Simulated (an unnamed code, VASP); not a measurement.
**Li2MgH: VASP beside the unnamed code**

```
CELL_PARAMETERS angstrom
3.57094 0.00000 0.00000
-1.78547 3.09252 0.00000
0.00000 0.00000 6.31525
ATOMIC_POSITIONS crystal
Li 0.00000 0.00000 0.00000
Li 0.33333 0.66667 0.62142
Mg 0.00000 0.00000 0.39646
H 0.33333 0.66667 0.92538
```

Alike in both runs: task relaxation of cell and atoms; functional PBE; k mesh 6 × 6 × 4; occupations gaussian, width 0.1 eV; no spin polarisation.

|  | VASP | unnamed code |
| --- | --- | --- |
| version | VASP 6.6.1 | unnamed code |
| potentials or method | VASP PAW PBE potentials, release 64 (Li_sv, Mg, H) | scalar-relativistic, plane waves, PAW |
| plane-wave cutoff (eV) | 600 | 420 |
| valence electrons in the cell | 9 | 17 |

The unnamed code gave:

```
gap on the k mesh at the Fermi level, each at its own relaxed structure (eV) : none
relaxed volume (Å³/atom)                                                     : 16.26
relaxed cell length with the largest relative difference (Å)                 : 7.994
energy change over the relaxation (meV/atom)                                 : -384
```

Task: Which values does VASP return?

Result: gap on the k mesh at the Fermi level, each at its own relaxed structure (eV): none; relaxed volume (Å³/atom): 16.04; relaxed cell length with the largest relative difference (Å): 7.934; energy change over the relaxation (meV/atom): -382.

A gap of «none» marks a metal or a gap that the smearing closes. The two sets of potentials don't hold the same shells in valence.

Caveats: the cutoff is under 1.25 times the usual one of these potentials, so pressure, stress and relaxed cells hold a basis-set (Pulay) error (VASP).

How long it took:

|  | VASP | unnamed code |
| --- | --- | --- |
| wall time | not given | 27 s |
| run on | 1 core | 1 thread |
| processor | Intel Xeon Platinum 8488C (Sapphire Rapids) | Arm Neoverse V2 |
| launch command | `mpirun -np 1 vasp_std > vasp.out` | `dft run input.yaml --threads 1 --pin off --max-ram 2048MiB --backend cpu --events-out ev --progress --plain --runs-dir out` |

Each time is that of a single run on a shared host, so it is rough. The unnamed code's time covers its whole relaxation, of 11 steps. The unnamed code was a development build.
